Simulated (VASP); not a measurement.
Collinear spin orders of Co (space group P6_3/mmc), each at the geometry relaxed in the ferromagnetic state (one order's cell is shown).

Consider the following.

```yaml
crystal:
  lattice:
    - [2.49082, 0.00000, 0.00000]
    - [-1.24541, 2.15711, 0.00000]
    - [0.00000, 0.00000, 4.02524]
  atoms:
    - { symbol: Co, position: [0.66667, 0.33333, 0.25003] }
    - { symbol: Co, position: [0.33333, 0.66667, 0.74997] }
```

The numbers are results of PBE GGA, VASP's PBE PAW potentials (set 64) (plane waves; VASP 6.6.1), not measurements. Run with 400 eV cut-off, 18×18×10 Γ-centred mesh, Gaussian smearing of 0.050 eV, potentials Co.

The cells have different k-meshes, which leaves a few meV/atom of noise. The run has a spin-polarised start.

Which of these orders lies lowest, and by how much: moments of sites 2 reversed; moments alternating along a1 (doubled cell); ferromagnetic; moments alternating along a3 (doubled cell)?

The order «ferromagnetic» lies lowest, by 123.4 meV/atom.
```csv
order,energy over the lowest (meV/atom),largest site moment (μB)
moments of sites 2 reversed,229.5,0.93
moments alternating along a1 (doubled cell),199.7,1.15
ferromagnetic,0.0,1.61
moments alternating along a3 (doubled cell),123.4,1.47
```

The structure comes from a computed database's Co entry (P-3m1); how it stands against other phases isn't given here. It was relaxed first. The relaxed cell has space group P6_3/mmc.
